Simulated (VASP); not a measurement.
**Pd (space group Im-3m): computed properties**

The numbers are results of r2SCAN meta-GGA, VASP's PBE PAW potentials (set 64) (plane waves; VASP 6.6.1), not measurements.

| Item | Value |
|---|---|
| space group | Im-3m (229) |
| cell | a = b = c = 3.110 Å, α = β = γ = 90.00° |
| volume per atom | 15.03 Å^3/atom |
| band gap (over mesh and band path) | none (metal, semimetal or under 0.01 eV) |
| density | 11.75 g/cm³ |

```cif
data_Pd2
_chemical_formula_sum 'Pd2'
_space_group_name_H-M_alt 'Im-3m'
_space_group_IT_number 229
_space_group_name_Hall '-I 4 2 3'
_cell_length_a 3.10957
_cell_length_b 3.10957
_cell_length_c 3.10957
_cell_angle_alpha 90.000
_cell_angle_beta 90.000
_cell_angle_gamma 90.000
loop_
_atom_site_label
_atom_site_type_symbol
_atom_site_symmetry_multiplicity
_atom_site_Wyckoff_symbol
_atom_site_fract_x
_atom_site_fract_y
_atom_site_fract_z
_atom_site_occupancy
Pd1 Pd 2 a 0.00000 0.00000 0.00000 1
```
(The calculation used a cell of 1 atom; values per cell refer to that cell.)

The structure comes from a computed database's Pd entry (Im-3m); this body-centred cubic form is hypothetical, as palladium's stable phase is face-centred cubic. It was relaxed first. Symmetry was kept, so distortions that lower it aren't found.
